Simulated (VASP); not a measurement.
# Al4Ag (Im-3m) in VASP: further runs

Aim: see how the results for Al4Ag move with the level of theory and the settings. Levels: PBE, RPBE, BLYP. Tasks: relaxation of cell and atoms.

Everything below comes from runs of VASP 6.6.1. Logs are shortened: lines on timing, memory, paths and dates and some standing lists are left out, and cuts for length are marked.

### 1 The structure

The structure is cubic, space group Im-3m (No. 229). Conventional cell: a = 5.414 Å, b = 5.414 Å, c = 5.414 Å, α = 90.00°, β = 90.00°, γ = 90.00°. Around Al (site symmetry -3m) lie 2 Ag at 2.34 Å. Ag (site symmetry m-3m) has 8 Al at 2.34 Å as nearest neighbours.

The cell was built by a generator and needn't be a form met in nature.

### 2 Relaxation of cell and atoms, PBE

Contents of INCAR:

```
SYSTEM = Al4Ag
  PREC = Accurate
  ENCUT = 600
  EDIFF = 1E-7
  ISMEAR = 1
  SIGMA = 0.2
  LREAL = .FALSE.
  LASPH = .TRUE.
  NELM = 60
  ALGO = Normal
  ISIF = 3
  LWAVE = .FALSE.
  LCHARG = .FALSE.
  GGA = PE
  IBRION = 2
  NSW = 40
  EDIFFG = -0.005
```

Contents of KPOINTS:

```
regular mesh
0
G
  7 7 7
  0 0 0
```

Contents of POSCAR:

```
Al4Ag
1.0
   -2.7071985100      2.7071985100      2.7071985100
    2.7071985100     -2.7071985100      2.7071985100
    2.7071985100      2.7071985100     -2.7071985100
Al Ag
4 1
Direct
    0.0000000000      0.0000000000      0.5000000000
    0.5000000000      0.0000000000      0.0000000000
    0.5000000000      0.5000000000      0.5000000000
    0.0000000000      0.5000000000      0.0000000000
    0.0000000000      0.0000000000      0.0000000000
```

Potentials or basis: VASP PAW PBE potentials, release 64 (Al, Ag).

Command:

```
$ cat potpaw_PBE.64/Al/POTCAR potpaw_PBE.64/Ag/POTCAR > POTCAR
$ mpirun -np 1 vasp_std > vasp.out
```

OUTCAR:

```text
SYSTEM = Al4Ag
   PREC = Accurate
   ENCUT = 600
   EDIFF = 1E-7
   ISMEAR = 1
   LREAL = .FALSE.
   LASPH = .TRUE.
   NELM = 60
   ISIF = 3
   GGA = PE
   IBRION = 2
   NSW = 40
   EDIFFG = -0.005

 ion  position               nearest neighbor table
   1  0.000  0.000  0.500-   5 2.34   5 2.34   4 2.71   2 2.71   3 2.71   4 2.71   2 2.71   3 2.71

   2  0.500  0.000  0.000-   5 2.34   5 2.34   4 2.71   1 2.71   3 2.71   3 2.71   1 2.71   4 2.71

   3  0.500  0.500  0.500-   5 2.34   5 2.34   4 2.71   1 2.71   2 2.71   4 2.71   1 2.71   2 2.71

   4  0.000  0.500  0.000-   5 2.34   5 2.34   3 2.71   1 2.71   2 2.71   1 2.71   3 2.71   2 2.71

   5  0.000  0.000  0.000-   1 2.34   2 2.34   3 2.34   4 2.34   1 2.34   4 2.34   2 2.34   3 2.34

  LATTYP: Found a body centered cubic cell.
 ALAT       =     5.4143970200

  Lattice vectors:

 A1 = (  -2.7071985100,   2.7071985100,   2.7071985100)
 A2 = (   2.7071985100,  -2.7071985100,   2.7071985100)
 A3 = (   2.7071985100,   2.7071985100,  -2.7071985100)

Analysis of symmetry for initial positions (statically):
=====================================================================
 Subroutine PRICEL returns:
 Original cell was already a primitive cell.

 Routine SETGRP: Setting up the symmetry group for a
 body centered cubic supercell.

 Subroutine GETGRP returns: Found 48 space group operations
 (whereof 48 operations were pure point group operations)
 out of a pool of 48 trial point group operations.

The static configuration has the point symmetry O_h .

Analysis of symmetry for dynamics (positions and initial velocities):
=====================================================================
 Subroutine PRICEL returns:
 Original cell was already a primitive cell.

 Routine SETGRP: Setting up the symmetry group for a
 body centered cubic supercell.

 Subroutine GETGRP returns: Found 48 space group operations
 (whereof 48 operations were pure point group operations)
 out of a pool of 48 trial point group operations.

The dynamic configuration has the point symmetry O_h .

 Subroutine INISYM returns: Found 48 space group operations
 (whereof 48 operations are pure point group operations),
 and found     1 'primitive' translations

----------------------------------------------------------------------------------------

                                     Primitive cell

  volume of cell :      79.3634

  direct lattice vectors                    reciprocal lattice vectors
    -2.707198510  2.707198510  2.707198510     0.000000000  0.184692773  0.184692773
     2.707198510 -2.707198510  2.707198510     0.184692773  0.000000000  0.184692773
     2.707198510  2.707198510 -2.707198510     0.184692773  0.184692773  0.000000000

  length of vectors
     4.689005365  4.689005365  4.689005365     0.261195025  0.261195025  0.261195025

  position of ions in fractional coordinates (direct lattice)
     0.000000000  0.000000000  0.500000000
     0.500000000  0.000000000  0.000000000
     0.500000000  0.500000000  0.500000000
     0.000000000  0.500000000  0.000000000
     0.000000000  0.000000000  0.000000000

  ion indices of the primitive-cell ions
   primitive index   ion index
                 1           1
                 2           2
                 3           3
                 4           4
                 5           5

----------------------------------------------------------------------------------------

 KPOINTS: regular mesh

Automatic generation of k-mesh.
 Grid dimensions read from file:
 generate k-points for:    7    7    7

 Generating k-lattice:

  Cartesian coordinates                     Fractional coordinates (reciprocal lattice)
     0.000000000  0.026384682  0.026384682     0.142857143  0.000000000  0.000000000
     0.026384682  0.000000000  0.026384682     0.000000000  0.142857143  0.000000000
     0.026384682  0.026384682  0.000000000     0.000000000  0.000000000  0.142857143

  Length of vectors
     0.037313575  0.037313575  0.037313575

  Shift w.r.t. Gamma in fractional coordinates (k-lattice)
     0.000000000  0.000000000  0.000000000

 Subroutine IBZKPT returns following result:
 ===========================================

 Found     20 irreducible k-points:

 Following reciprocal coordinates:
            Coordinates               Weight
  0.000000  0.000000  0.000000      1.000000
  0.142857  0.000000  0.000000     12.000000
  0.285714  0.000000  0.000000     12.000000
  0.428571  0.000000  0.000000     12.000000
  0.142857  0.142857  0.000000     24.000000
  0.285714  0.142857 -0.000000     48.000000
[... 12 lines left out ...]
 -0.428571 -0.428571  0.285714      8.000000
 -0.428571  0.428571  0.428571      6.000000
   k-points           NKPTS =     20   k-points in BZ     NKDIM =     20   number of bands    NBANDS=     15
   number of dos      NEDOS =    301   number of ions     NIONS =      5
   total plane-waves  NPLWV =  64000
[... 31 lines left out ...]
   EFERMI_NEDOS =   21; number of points for ismear=-14 and -15
   IALGO  =     38    algorithm
   IMIX   =      4    mixing-type and parameters
     AMIX     =   0.40;   BMIX     =  1.00
     AMIX_MAG =   1.60;   BMIX_MAG =  1.00
  volume/ion in A,a.u.               =      15.87       107.11
  Fermi-wavevector in a.u.,A,eV,Ry     =   1.083371  2.047275 15.969069  1.173693
  Thomas-Fermi vector in A             =   2.219436
   LORBIT       =      0    0 simple, 1 ext, 2 COOP (PROOUT), +10 PAW based schemes
   GGA     = PE    functional components
   LHFCALC =     F    Hartree Fock is set to
   AEXX    =    0.0000 exact exchange contribution
   IVDW    =     0    specifies the selected vdW correction
   LEPSILON=     F    determine dielectric tensor
   LRPA    =     F    only Hartree local field effects (RPA)
 conjugate gradient relaxation of ions
 non-spin polarized calculation
 Methfessel and Paxton  Order N= 1 SIGMA  =   0.20
  energy-cutoff  :      600.00
  volume of cell :       79.36
 maximum number of plane-waves:      2662
 NGX is ok and might be reduce to    40
   NGX = 19   NGY = 19   NGZ = 19

--------------------------------------- Ionic step        1  -------------------------------------------

 number of electron      23.0000000 magnetization

 Free energy of the ion-electron system (eV)
  ---------------------------------------------------
  ext. energy  EPLUGINS =         0.00000000
  ---------------------------------------------------
  free energy    TOTEN  =       -14.02543591 eV

  energy without entropy =      -14.01617810  energy(sigma->0) =      -14.02234997

 E-fermi :   8.7905     XC(G=0): -10.6613

 val. band max:        8.7660409892   @ k =  -0.2857   0.4286   0.1429
 cond. band min:       8.8207716761   @ k =   0.4286   0.0000   0.0000
 fundamental gap:      0.0547306869
 Fermi energy:         8.7904806275

 k-point     1 :       0.0000    0.0000    0.0000
  band No.  band energies     occupation
      1      -2.4526      2.00000
      2       0.0500      2.00000
      3       0.0500      2.00000
      4       0.0500      2.00000
      5       0.8992      2.00000
      6       0.8992      2.00000
      7       6.2502      2.00000
      8       6.2502      2.00000
      9       6.2502      2.00000
     10       7.6206      2.00000
     11       7.6206      2.00000
     12       7.6206      2.00000
     13       9.1163     -0.04346
     14       9.4607     -0.00002
     15       9.4607     -0.00002
[... 846 lines left out ...]
 POSITION                                       TOTAL-FORCE (eV/Angst)
 -----------------------------------------------------------------------------------
      1.48390      1.48390      4.45169         0.000000     -0.000000     -0.000000
      4.45169      1.48390      1.48390         0.000000     -0.000000     -0.000000
      1.48390      1.48390      1.48390        -0.000000      0.000000     -0.000000
      1.48390     -1.48390      1.48390         0.000000      0.000000     -0.000000
     -2.96779      2.96779      2.96779        -0.000000     -0.000000      0.000000
 -----------------------------------------------------------------------------------
    total drift:                               -0.000000     -0.000000      0.000000

  FREE ENERGIE OF THE ION-ELECTRON SYSTEM (eV)
  ---------------------------------------------------
  free  energy   TOTEN  =       -15.9980205889 eV

  energy  without entropy=      -15.9926375762  energy(sigma->0) =      -15.99622625

--------------------------------------- Ionic step        5  -------------------------------------------

 number of electron      23.0000003 magnetization

 Free energy of the ion-electron system (eV)
  ---------------------------------------------------
  ext. energy  EPLUGINS =         0.00000000
  ---------------------------------------------------
  free energy    TOTEN  =       -15.99815839 eV

  energy without entropy =      -15.99279564  energy(sigma->0) =      -15.99637081

 E-fermi :   5.9250     XC(G=0):  -9.5749

 val. band max:        5.9197663530   @ k =  -0.2857   0.4286   0.1429
 cond. band min:       5.9712909949   @ k =   0.4286   0.1429   0.0000
 fundamental gap:      0.0515246419
 Fermi energy:         5.9250150252

 k-point     1 :       0.0000    0.0000    0.0000
  band No.  band energies     occupation
      1      -3.5527      2.00000
      2      -1.1662      2.00000
      3      -1.1662      2.00000
      4      -1.1662      2.00000
      5      -0.4373      2.00000
      6      -0.4373      2.00000
      7       3.8566      2.00000
      8       3.8566      2.00000
      9       3.8566      2.00000
     10       5.1077      2.00000
     11       5.1077      2.00000
     12       5.1077      2.00000
     13       5.4419      2.00335
     14       5.4419      2.00335
     15       5.4419      2.00335
[... 362 lines left out ...]
 POSITION                                       TOTAL-FORCE (eV/Angst)
 -----------------------------------------------------------------------------------
      1.48241      1.48241     -1.48241        -0.000000      0.000000     -0.000000
     -1.48241      1.48241      1.48241        -0.000000     -0.000000     -0.000000
      1.48241      1.48241      1.48241         0.000000      0.000000      0.000000
      1.48241     -1.48241      1.48241         0.000000     -0.000000      0.000000
      2.96482      2.96482     -2.96482         0.000000     -0.000000     -0.000000
 -----------------------------------------------------------------------------------
    total drift:                               -0.000000      0.000000      0.000000

  FREE ENERGIE OF THE ION-ELECTRON SYSTEM (eV)
  ---------------------------------------------------
  free  energy   TOTEN  =       -15.9981583905 eV

  energy  without entropy=      -15.9927956382  energy(sigma->0) =      -15.99637081

 reached required accuracy - stopping structural energy minimisation
```

It took 1.9 min on 1 thread of Intel Xeon Platinum 8488C (Sapphire Rapids), shared host; peak memory 0.26 GiB.

Results:

```yaml
Free_energy: -15.9982 eV
Relaxed_volume: 20.85 Å³/atom
Relaxed_cell: a = 5.135 Å, b = 5.135 Å, c = 5.135 Å, α = 109.47°, β = 109.47°, γ = 109.47°
Space_group_after_relaxing_to_0.05_Å: Im-3m (No. 229)
Energy_gained_by_relaxing: 394.5 meV/atom
Ionic_steps: 5
Pressure_after_relaxing: 0.0 GPa
```

The path:
| step | energy change (eV) | largest force (eV/Å) | pressure (GPa) | volume (Å³) |
| --- | --- | --- | --- | --- |
| 1 | 0.0000 | 0.0000 | 32.92 | 79.36 |
| 2 | -1.5129 | 0.0000 | -6.50 | 123.03 |
| 3 | -1.9726 | 0.0000 | 0.17 | 104.02 |
| 4 | -1.9726 | 0.0000 | -0.17 | 104.56 |
| 5 | -1.9727 | 0.0000 | 0.03 | 104.24 |

Final structure:
```xyz
5
Lattice="-2.9648 2.9648 2.9648 2.9648 -2.9648 2.9648 2.9648 2.9648 -2.9648" Properties=species:S:1:pos:R:3 pbc="T T T"
Al    1.4824    1.4824   -1.4824
Al   -1.4824    1.4824    1.4824
Al    1.4824    1.4824    1.4824
Al    1.4824   -1.4824    1.4824
Ag    2.9648    2.9648   -2.9648
```

Caveat: the volume moved by over 15 % at a fixed basis, so the end points are rough; the bands computed are all filled at some k points, so no gap is given.

### 3 Relaxation of cell and atoms, RPBE

Contents of INCAR:

```
ALGO     = Fast           # electronic algorithm
EDIFF    = 1E-6           # SCF threshold, eV
EDIFFG   = -0.01          # ionic threshold
ENCUT    = 600            # plane-wave cutoff, eV
GGA      = RP             # functional
IBRION   = 2              # ionic algorithm
ISIF     = 3              # what is computed and relaxed
ISMEAR   = 1              # smearing method
LASPH    = T              # aspherical terms in the spheres
LCHARG   = F              # write CHGCAR
LREAL    = F              # projectors in reciprocal space
LWAVE    = F              # write WAVECAR
NELM     = 60             # most SCF steps
NSW      = 40             # ionic steps
PREC     = Accurate       # precision mode
SIGMA    = 0.2            # smearing width, eV
```

Contents of KPOINTS:

```
k-points
0
Gamma
  7 7 7
```

POSCAR is that of step 2.

Potentials or basis: VASP PAW PBE potentials, release 64 (Al, Ag).

Command:

```
$ cat potpaw_PBE.64/Al/POTCAR potpaw_PBE.64/Ag/POTCAR > POTCAR
$ mpirun -np 1 vasp_std > vasp.out
```

Run time: 2.3 min. Hardware: 1 thread of Intel Xeon Platinum 8488C (Sapphire Rapids), shared host; peak memory 0.25 GiB.

Results (log left out):

* Free energy: -14.4643 eV
* Relaxed volume: 21.29 Å³/atom
* Relaxed cell: a = 5.172 Å, b = 5.172 Å, c = 5.172 Å, α = 109.47°, β = 109.47°, γ = 109.47°
* Space group after relaxing (to 0.05 Å): Im-3m (No. 229)
* Energy gained by relaxing: 450.1 meV/atom
* Ionic steps: 5
* Pressure after relaxing: 0.0 GPa

The path:
| step | energy change (eV) | largest force (eV/Å) | pressure (GPa) | volume (Å³) |
| --- | --- | --- | --- | --- |
| 1 | 0.0000 | 0.0000 | 35.19 | 79.36 |
| 2 | -1.7728 | 0.0000 | -6.21 | 126.52 |
| 3 | -2.2475 | 0.0000 | 0.20 | 106.07 |
| 4 | -2.2476 | 0.0000 | -0.10 | 106.66 |
| 5 | -2.2507 | 0.0000 | 0.01 | 106.47 |

Final structure:
```
Al Ag
1.0
    -2.98581    2.98581    2.98581
     2.98581   -2.98581    2.98581
     2.98581    2.98581   -2.98581
Al Ag
4 1
Cartesian
  4.4787 -1.4929 1.4929
  -1.4929 1.4929 1.4929
  1.4929 1.4929 1.4929
  -1.4929 1.4929 4.4787
  0.0000 0.0000 0.0000
```

Levels at points of the mesh, in eV from the Fermi level:
```
           k point  band 8  band 9  band 10  band 11  band 12  band 13  band 14  band 15
(0.00, 0.00, 0.00)   -2.03   -2.03    -0.80    -0.80    -0.80    -0.51    -0.51    -0.51
```

Caveat: the volume moved by over 15 % at a fixed basis, so the end points are rough; the bands computed are all filled at some k points, so no gap is given; the PAW data sets were made with another functional, which shifts forces and pressure a little.

### 4 Relaxation of cell and atoms, BLYP (cell strained at random at fixed volume)

Contents of INCAR:

```
SYSTEM = Al4Ag
AGGAC = 1.0
AGGAX = 1.0
ALDAC = 0.0
ALDAX = 1.0
ALGO = Fast
EDIFF = 1E-6
EDIFFG = -0.02
ENCUT = 600
GGA = B5
IBRION = 2
ISIF = 3
ISMEAR = 1
LASPH = .TRUE.
LCHARG = .FALSE.
LREAL = .FALSE.
LWAVE = .FALSE.
NELM = 100
NSW = 60
PREC = Accurate
SIGMA = 0.1
```

Contents of KPOINTS:

```
k-points
0
G
  7 7 7
  0 0 0
```

Contents of POSCAR:

```
Al4Ag
4.6319
   -0.565473131976      0.593853278352      0.572354757227
    0.577243895594     -0.603230207906      0.593502450398
    0.566466029059      0.604222889095     -0.581731686781
Al Ag
4 1
Direct
    0.0000000000      0.0000000000      0.5000000000
    0.5000000000      0.0000000000      0.0000000000
    0.5000000000      0.5000000000      0.5000000000
    0.0000000000      0.5000000000      0.0000000000
    0.0000000000      0.0000000000      0.0000000000
```

Command:

```
$ cat potpaw_PBE.64/Al/POTCAR potpaw_PBE.64/Ag/POTCAR > POTCAR
$ mpirun -np 1 vasp_std > vasp.out
```

It took 25 min on 1 thread of Intel Xeon Platinum 8488C (Sapphire Rapids), shared host; peak memory 0.45 GiB.

Results (log left out):

```yaml
Free_energy: -12.0420 eV
Relaxed_volume: 22.42 Å³/atom
Relaxed_cell: a = 5.263 Å, b = 5.263 Å, c = 5.266 Å, α = 111.04°, β = 107.86°, γ = 109.61°
Space_group_after_relaxing_to_0.05_Å: Immm (No. 71)
Energy_gained_by_relaxing: 534.7 meV/atom
Ionic_steps: 8
Pressure_after_relaxing: 0.0 GPa
```

Stress tensor (GPa, compression positive):
```
-0.11  0.02  0.05
 0.02 -0.03  0.02
 0.05  0.02  0.09
```

The path:
```
step  energy change (eV)  largest force (eV/Å)  pressure (GPa)  volume (Å³)
   1              0.0000                0.0000           37.13        79.36
   2             -2.4099                0.0000           -4.11       129.53
   3             -2.6669                0.0000            0.54       110.54
   4             -2.6726                0.0000           -0.13       112.40
   5             -2.6725                0.0000            0.15       111.67
   6             -2.6729                0.0000            0.13       111.65
   7             -2.6733                0.0000            0.15       111.62
   8             -2.6736                0.0000           -0.02       112.08
```

Final structure:
```
Al Ag
1.0
    -2.98339    3.09786    3.03347
     2.97894   -3.10234    3.03303
     2.98193    3.10115   -3.03682
Al Ag
4 1
Direct
  0.00000 0.00000 0.50000
  0.50000 0.00000 0.00000
  0.50000 0.50000 0.50000
  0.00000 0.50000 0.00000
  0.00000 0.00000 0.00000
```

Levels at points of the mesh, in eV from the Fermi level:
| k point | band 8 | band 9 | band 10 | band 11 | band 12 | band 13 | band 14 | band 15 |
| --- | --- | --- | --- | --- | --- | --- | --- | --- |
| (0.00, 0.00, 0.00) | -1.81 | -1.67 | -1.06 | -0.85 | -0.85 | -0.64 | -0.58 | -0.48 |

Caveat: the bands computed are all filled at some k points, so no gap is given; the PAW data sets were made with another functional, which shifts forces and pressure a little.

### 5 The reference run

An earlier run on the cell as given: functional PBE; potentials or basis VASP PAW PBE potentials, release 64 (Al, Ag); cutoff 520 eV; k mesh 7 × 7 × 7; occupations fermi-dirac, width 0.05 eV; no spin polarisation.

* Pressure: 32.9 GPa
* Band gap on the k mesh: none (metal or under the smearing width)

### 6 Overview

```csv
task,level,cell,cutoff (eV),smearing,pressure (GPa),relaxed volume (Å³/atom)
relaxation of cell and atoms,PBE,relaxed,600,methfessel-paxton 0.2 eV,0.0,20.85
relaxation of cell and atoms,RPBE,relaxed,600,methfessel-paxton 0.2 eV,0.0,21.29
relaxation of cell and atoms,BLYP,relaxed from: cell strained at random at fixed volume,600,methfessel-paxton 0.1 eV,0.0,22.42
single point,PBE,as given,520,fermi-dirac 0.05 eV,32.9,-
```

Alike in all rows: potentials or basis VASP PAW PBE potentials, release 64 (Al, Ag); no spin polarisation; k mesh 7 × 7 × 7.

Caveats: the bands computed are all filled at some k points, so no gap is given (some runs); the volume moved by over 15 % at a fixed basis, so the end points are rough (some runs); the PAW data sets were made with another functional, which shifts forces and pressure a little (some runs); the pressure on the cell as given is tens of GPa (some runs).

Absolute energies hang on the potentials; compare differences alone.
